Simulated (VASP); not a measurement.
Calculation: PBEsol GGA, VASP's PBE PAW potentials (set 64) (plane waves; VASP).

A VASP calculation is set up with these files.

**KPOINTS**
```
k-points along high-symmetry lines
10
Line-mode
Reciprocal
  0.000000   0.000000   0.000000 ! GAMMA
  0.500000   0.000000   0.000000 ! M

  0.500000   0.000000   0.000000 ! M
  0.333333   0.333333   0.000000 ! K

  0.333333   0.333333   0.000000 ! K
  0.000000   0.000000   0.000000 ! GAMMA

  0.000000   0.000000   0.000000 ! GAMMA
  0.000000   0.000000   0.500000 ! A

  0.000000   0.000000   0.500000 ! A
  0.500000   0.000000   0.500000 ! L

  0.500000   0.000000   0.500000 ! L
  0.333333   0.333333   0.500000 ! H

  0.333333   0.333333   0.500000 ! H
  0.000000   0.000000   0.500000 ! A

  0.500000   0.000000   0.500000 ! L
  0.500000   0.000000   0.000000 ! M

  0.333333   0.333333   0.500000 ! H
  0.333333   0.333333   0.000000 ! K
```

POSCAR:
```
NbSi
1
    4.3638662754     0.0000000000     0.0000000000
   -2.1819331377     3.7792193964    -0.0000000000
    0.0000000000     0.0000000000     4.9447248380
Nb Si
2 2
Direct
  0.3333330000   0.6666670000   0.9374869886
  0.6666670000   0.3333330000   0.4374869886
  0.3333330000   0.6666670000   0.4375130114
  0.6666670000   0.3333330000   0.9375130114
```

### INCAR
```
ALGO=Normal
EDIFF=1E-7
ENCUT=400
GGA=PS
ICHARG=11
ISMEAR=0
LASPH=.TRUE.
LCHARG=.FALSE.
LMAXMIX=4
LORBIT=11
LREAL=.FALSE.
LWAVE=.FALSE.
NELM=100
PREC=Accurate
SIGMA=0.05
SYSTEM=NbSi
```

POTCAR, in this order: Nb_sv Si (PBE.64 set). Program: vasp_std. Read from the step before: CHGCAR.

The run wrote:

### OSZICAR
```
       N       E                     dE             d eps       ncg     rms          rms(c)
DAV:   1     0.261340052029E+03    0.26134E+03   -0.16468E+04  4164   0.128E+03
DAV:   2    -0.842064048773E+01   -0.26976E+03   -0.26234E+03  4817   0.463E+02
DAV:   3    -0.316644906959E+02   -0.23244E+02   -0.22659E+02  7147   0.914E+01
DAV:   4    -0.330759152099E+02   -0.14114E+01   -0.13866E+01  5459   0.221E+01
DAV:   5    -0.331586012446E+02   -0.82686E-01   -0.82552E-01  6345   0.487E+00
DAV:   6    -0.331619988424E+02   -0.33976E-02   -0.33961E-02  5260   0.837E-01
DAV:   7    -0.331622728608E+02   -0.27402E-03   -0.27399E-03  6376   0.187E-01
DAV:   8    -0.331622938627E+02   -0.21002E-04   -0.21000E-04  5516   0.378E-02
DAV:   9    -0.331622957418E+02   -0.18791E-05   -0.18797E-05  5384   0.984E-03
DAV:  10    -0.331622958937E+02   -0.15187E-06   -0.15229E-06  3352   0.246E-03
DAV:  11    -0.331622959074E+02   -0.13686E-07   -0.13097E-07  3269   0.932E-04
   1 F= -.33162296E+02 E0= -.33161129E+02  d E =-.233356E-02
```

### OUTCAR
```
 val. band max:        7.2984904197   @ k =   0.5000   0.0000   0.3333

 cond. band min:       7.3346623028   @ k =   0.5000   0.0000   0.1111



 k-point     1 :       0.0000    0.0000    0.0000
  band No.  band energies     occupation
      1     -47.3422      2.00000
      2     -47.3160      2.00000
      3     -23.5484      2.00000
      4     -23.5484      2.00000
      5     -23.5366      2.00000
      6     -23.4659      2.00000
      7     -23.4659      2.00000
      8     -23.3423      2.00000
      9      -2.0549      2.00000
     10       0.0845      2.00000
     11       4.8847      2.00000
     12       4.8847      2.00000
     13       5.0415      2.00000
     14       5.0415      2.00000
     15       5.4059      2.00000
     16       6.3349      2.00000
     17       6.3350      2.00000
     18       7.2324      1.97333
     19       8.9356      0.00000
     20       8.9357      0.00000
     21      10.5672      0.00000

 k-point     2 :       0.0556    0.0000    0.0000
  band No.  band energies     occupation
      1     -47.3420      2.00000
      2     -47.3161      2.00000
      3     -23.5489      2.00000
      4     -23.5487      2.00000
      5     -23.5353      2.00000
      6     -23.4669      2.00000
      7     -23.4656      2.00000
      8     -23.3435      2.00000
      9      -2.0275      2.00000
     10       0.0914      2.00000
     11       4.8661      2.00000
     12       4.8952      2.00000
     13       5.0094      2.00000
     14       5.0852      2.00000
     15       5.3960      2.00000
     16       6.3029      2.00000
     17       6.3124      2.00000
     18       7.2784      1.64065
     19       8.9640      0.00000
     20       8.9849      0.00000
     21      10.5904      0.00000

 k-point     3 :       0.1111    0.0000    0.0000
  band No.  band energies     occupation
      1     -47.3414      2.00000
      2     -47.3166      2.00000
      3     -23.5505      2.00000
      4     -23.5494      2.00000
...
```

The density is held fixed in this step, so its total energy and stress have no physical meaning. The cell is a metal: the "val. band max" and "cond. band min" in OUTCAR are only the nearest levels below and above the Fermi level on this path, not the edges of a gap.

The structure was generated: NbSi was put into the wurtzite type (P6_3mc), which need not be its known phase. It was relaxed first, which changed the volume by -36 %. The relaxed cell has space group P6_3/mmc.
